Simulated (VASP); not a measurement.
A VASP calculation is set up with these files.

### POSCAR
```
InSb
1
    0.0000000000     3.2400000000     3.2400000000
    3.2400000000     0.0000000000     3.2400000000
    3.2400000000     3.2400000000     0.0000000000
In Sb
1 1
Direct
 -0.0108024691   0.0108024691   0.0262345679
  0.2500000000   0.2500000000   0.2500000000
```

### KPOINTS
```
Automatic mesh
0
Gamma
5 5 5
0 0 0
```

INCAR:
```
SYSTEM = InSb
PREC = Accurate
ENCUT = 400
EDIFF = 1E-6
NELM = 100
ALGO = Normal
LREAL = .FALSE.
LASPH = .TRUE.
ISMEAR = 0
SIGMA = 0.05
GGA = PE
LMAXMIX = 4
LWAVE = .FALSE.
LCHARG = .FALSE.
ISIF = 2
IBRION = 2
NSW = 0
EDIFFG = -0.01
```

POTCAR, in this order: In_d Sb (PBE.64 set). Program: vasp_std.

The run wrote:

standard output:
```
 POSCAR found type information on POSCAR InSb
 POSCAR found :  2 types and       2 ions
 Reading from existing POTCAR
 Reading from existing POTCAR
 LDA part: xc-table for (Slater+PW92), standard interpolation
 POSCAR, INCAR and KPOINTS ok, starting setup
 WAVECAR not read
 entering main loop
       N       E                     dE             d eps       ncg     rms          rms(c)
DAV:   1     0.102352548438E+03    0.10235E+03   -0.69414E+03  1638   0.117E+03
DAV:   2     0.417786194375E-01   -0.10231E+03   -0.10012E+03  1703   0.286E+02
DAV:   3    -0.673190151903E+01   -0.67737E+01   -0.66707E+01  2123   0.830E+01
DAV:   4    -0.690753713683E+01   -0.17564E+00   -0.17554E+00  2030   0.156E+01
DAV:   5    -0.691456665282E+01   -0.70295E-02   -0.70293E-02  2324   0.252E+00    0.424E+00
DAV:   6    -0.680775275740E+01    0.10681E+00   -0.19203E-01  2173   0.757E+00    0.247E+00
DAV:   7    -0.679247512253E+01    0.15278E-01   -0.85640E-02  2093   0.312E+00    0.668E-01
DAV:   8    -0.679362560687E+01   -0.11505E-02   -0.89324E-03  2065   0.130E+00    0.289E-01
DAV:   9    -0.679431052028E+01   -0.68491E-03   -0.10191E-03  1933   0.313E-01    0.860E-02
DAV:  10    -0.679439589169E+01   -0.85371E-04   -0.70750E-05  2094   0.668E-02    0.381E-02
DAV:  11    -0.679444368549E+01   -0.47794E-04   -0.85173E-05  1753   0.702E-02    0.218E-02
DAV:  12    -0.679444452647E+01   -0.84098E-06   -0.12793E-06  1569   0.956E-03
   1 F= -.67944445E+01 E0= -.67944428E+01  d E =-.337162E-05
```

File OUTCAR:
```
------------------------ aborting loop because EDIFF is reached ----------------------------------------
  FORCE on cell =-STRESS in cart. coord.  units (eV):
  Direction    XX          YY          ZZ          XY          YZ          ZX
  --------------------------------------------------------------------------------------
  Total        1.4280853      1.5187200      1.5388040      0.1066971      1.0379142      0.4354487
  in kB       33.6356409     35.7703561     36.2433936      2.5130335     24.4459542     10.2561083
  external PRESSURE =      35.2164635 kB  Pullay stress =       0.0000000 kB
  volume of cell :       68.02
      direct lattice vectors                 reciprocal lattice vectors
     0.000000000  3.240000000  3.240000000    -0.154320988  0.154320988  0.154320988
     3.240000000  0.000000000  3.240000000     0.154320988 -0.154320988  0.154320988
     3.240000000  3.240000000  0.000000000     0.154320988  0.154320988 -0.154320988
  FREE ENERGIE OF THE ION-ELECTRON SYSTEM (eV)
  ---------------------------------------------------
  free  energy   TOTEN  =        -6.7944445265 eV

  energy  without entropy=       -6.7944411548  energy(sigma->0) =       -6.79444284
```
(Selected blocks of OUTCAR.)

**Question.** The run ends quietly. Is anything wrong with it?

**Answer.** The cause: NSW = 0, so the ions never move. The run ends without an error. Against the sound run, the energy per atom (σ→0) rises by 0.029 eV/atom; the pressure goes up by 0.26 GPa; the band gap goes up by 0.22 eV. To mend it, set NSW = 40.

The mended run (PBE GGA, plane waves, VASP's PBE PAW potentials (set 64)) converges, and its OSZICAR ends with
```
   6 F= -.68523755E+01 E0= -.68520677E+01  d E =-.961618E-03
```

The compound is InSb in the zinc blende structure. The cell was not relaxed at this level, atoms are displaced from their ideal sites.
